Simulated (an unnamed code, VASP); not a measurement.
# Cross-check of AlGaN2 (GaN/AlN(10-10) interface) between VASP and the unnamed code, part 2 of 2

Aim: how closely do two programs agree when they are given the same cell, functional and k mesh? Of the first pair: The structure shown is the start of the unnamed-code relaxation below; VASP solves that cell, so the two are compared at the walk's first step.

VASP 6.6.1 and the unnamed code.

So far. Step 3 (VASP: single point, PBEsol, start cell, pair 1): The run ends at a pressure of -4.23 GPa, with forces up to 0.66 eV/Å.

## (6) VASP: single point, PBEsol, cell relaxed in part, pair 2

Level of this step: PBEsol; plane waves and PAW (Ga_d, N, Al) (VASP).

The same cell, functional, mesh and smearing now go to VASP, with its own data sets.

The input, INCAR:

```
SYSTEM = AlGaN2
PREC = Accurate
ENCUT = 600
EDIFF = 1E-06
NELM = 120
ISMEAR = -1
SIGMA = 0.01
LREAL = Auto
ALGO = Normal
GGA = PS
NBANDS = 160
LORBIT = 11
LWAVE = .FALSE.
LCHARG = .FALSE.
ISIF = 2
LASPH = .TRUE.
GGA_COMPAT = .FALSE.
EFERMI = MIDGAP
KPAR = 4
```

The input, POSCAR:

```
AlGaN2
1.0
    3.1890000000      0.0000000000      0.0000000000
    0.0000000000      5.1850000000      0.0000000000
    0.0000000000      0.0000000000     27.0056464290
Ga N Al
10 20 10
Direct
    0.0000000000      0.0037703371      0.9998420961
    0.5000000000      0.5038926022      0.0336638765
    0.5000000000      0.0051357400      0.1019055477
    0.0000000000      0.5051622750      0.1357225924
    0.0000000000      0.0051614412      0.2038590068
    0.5000000000      0.5051614412      0.2377231047
    0.5000000000      0.0051622751      0.3058595191
    0.0000000000      0.5051357401      0.3396765637
    0.0000000000      0.0038926022      0.4079182349
    0.5000000000      0.5037703371      0.4417400153
    0.0000000000      0.3825845234      0.9992760228
    0.5000000000      0.8816588209      0.0339110500
    0.5000000000      0.3819025005      0.1017891927
    0.0000000000      0.8818897539      0.1358071847
    0.0000000000      0.3819065037      0.2037936443
    0.5000000000      0.8819065038      0.2377884672
    0.5000000000      0.3818897539      0.3057749267
    0.0000000000      0.8819025004      0.3397929188
    0.0000000000      0.3816588209      0.4076710615
    0.5000000000      0.8825845234      0.4423060887
    0.5000000000      0.3732759690      0.5099292051
    0.0000000000      0.8741201122      0.5400878042
    0.0000000000      0.3740316719      0.6072602142
    0.5000000000      0.8740434696      0.6382269874
    0.5000000000      0.3740347044      0.7052896548
    0.0000000000      0.8740347044      0.7362924566
    0.0000000000      0.3740434696      0.8033551241
    0.5000000000      0.8740316718      0.8343218972
    0.5000000000      0.3741201121      0.9014943073
    0.0000000000      0.8732759690      0.9316529064
    0.5000000000      0.9998204538      0.5086399980
    0.0000000000      0.4991990636      0.5409501953
    0.0000000000      0.9978307481      0.6065386951
    0.5000000000      0.4977778000      0.6389096754
    0.5000000000      0.9978015094      0.7046258081
    0.0000000000      0.4978015095      0.7369563033
    0.0000000000      0.9977778000      0.8026724361
    0.5000000000      0.4978307481      0.8350434164
    0.5000000000      0.9991990636      0.9006319162
    0.0000000000      0.4998204538      0.9329421135
```

The input, KPOINTS:

```
Automatic mesh
0
Gamma
10 6 1
0 0 0
```

PAW data sets: Ga_d, N and Al (PBE family, release 64).

Launch:

```bash
mpirun -np 4 vasp_std
```

Output:

```text
[banner, memory and clock lines left out]
running    4 mpi-ranks, on    1 nodes
[...]
[... a notice as in an earlier step ...]

 LDA part: xc-table for (Slater+PW92), standard interpolation
 POSCAR, INCAR and KPOINTS ok, starting setup
[...]
entering main loop
       N       E                     dE             d eps       ncg     rms          rms(c)
DAV:   1     0.420287449190E+04    0.42029E+04   -0.10777E+05  8752   0.269E+03
DAV:   2     0.968825918259E+03   -0.32340E+04   -0.29758E+04  7680   0.843E+02
DAV:   3    -0.168712005861E+03   -0.11375E+04   -0.10583E+04 10064   0.305E+02
DAV:   4    -0.313006497853E+03   -0.14429E+03   -0.14132E+03  9232   0.117E+02
[...]
DAV:  16    -0.287403683419E+03    0.10425E-04   -0.50041E-05 12184   0.602E-02    0.865E-03
DAV:  17    -0.287403684340E+03   -0.92134E-06   -0.30580E-05 10648   0.290E-02    0.355E-03
DAV:  18    -0.287403684864E+03   -0.52303E-06   -0.41525E-06  6872   0.110E-02
   1 F= -.28740368E+03 E0= -.28740368E+03  d E =0.000000E+00
```

OUTCAR, selected parts (step 6):

```text
  Total      -14.8917303    -20.7944112     -0.7091302      0.0000000      0.0000000      0.0000000
  in kB      -53.4315642    -74.6103975     -2.5443608      0.0000000      0.0000000      0.0000000
  external PRESSURE =     -43.5287741 kB  Pullay stress =       0.0000000 kB

 POSITION                                       TOTAL-FORCE (eV/Angst)
 -----------------------------------------------------------------------------------
      0.00000      0.01955     27.00138         0.000000     -0.000488      0.004676
      1.59450      2.61268      0.90911         0.000000      0.001074      0.000059
      1.59450      0.02663      2.75203         0.000000     -0.000323     -0.000174
      0.00000      2.61927      3.66528         0.000000     -0.000506      0.000119
      0.00000      0.02676      5.50534         0.000000     -0.000252      0.000088
      1.59450      2.61926      6.41987         0.000000     -0.000252     -0.000088
      1.59450      0.02677      8.25993         0.000000     -0.000506     -0.000119
      0.00000      2.61913      9.17319         0.000000     -0.000323      0.000174
      0.00000      0.02018     11.01610         0.000000      0.001074     -0.000059
      1.59450      2.61205     11.92947         0.000000     -0.000488     -0.004676
      0.00000      1.98370     26.98609         0.000000     -0.002787      0.009269
      1.59450      4.57140      0.91579         0.000000      0.000750     -0.000013
      1.59450      1.98016      2.74888         0.000000     -0.000068      0.000225
      0.00000      4.57260      3.66756         0.000000      0.000270      0.000016
[...]
-----------------------------------------------------------------------------------
    total drift:                                0.000000      0.008376      0.000364

  FREE ENERGIE OF THE ION-ELECTRON SYSTEM (eV)
  ---------------------------------------------------
  free  energy   TOTEN  =      -287.4036848635 eV

  energy  without entropy=     -287.4036848635  energy(sigma->0) =     -287.40368486

[... 1 part as in an earlier step ...]

[... 2 further parts left out ...]
[key lines of the parts left out:]
E-fermi :   6.7863
```

The run ends at a pressure of -4.35 GPa, with forces up to 0.0097 eV/Å.

## (7) Comparison

What differs besides the data sets and the points named for the pairs above, as far as they apply: the cutoff is 420 eV in the unnamed code and 600 eV in VASP (PREC = Accurate, projectors in real space). Total energies have different zeros and are not compared.

Compared:

```tsv
quantity	unnamed code	VASP	difference
pressure (GPa)	-4.07	-4.35	+0.29
gap on the k mesh (eV)	2.273	2.290	-0.017
```

The largest component of a force difference here is 10 meV/Å. A gap on the mesh is an upper bound, since the band edges may lie between its points.

## (8) Outcome

| Item | Value |
| --- | --- |
| r.m.s. force difference (single point, PBEsol, start cell, pair 1) | 2.3 meV/Å |
| difference in gap on the k mesh (single point, PBEsol, cell relaxed in part, pair 2) | -0.017 eV |

The difference in gap on the k mesh is -0.017 eV (single point, PBEsol, cell relaxed in part, pair 2), within the 0.08 eV picked in this series as the mark of a large difference. How closely two codes agree says nothing of how well the functional describes the real material.

[Lines on the potential files, build, host, timing and source positions are cut from VASP's logs without a mark.]

[Logs are printed without paths, hosts, clocks, repeated set-up lines and the standing remarks that a program may print on its own settings, such as how far it seeks lower states.]

[Hosts, paths, dates, database ids (printed as entryN), source tags and the programs' standing remarks are cut or masked in the printed files.]

[VASP runs that did not converge can be left out without a line of their own.]
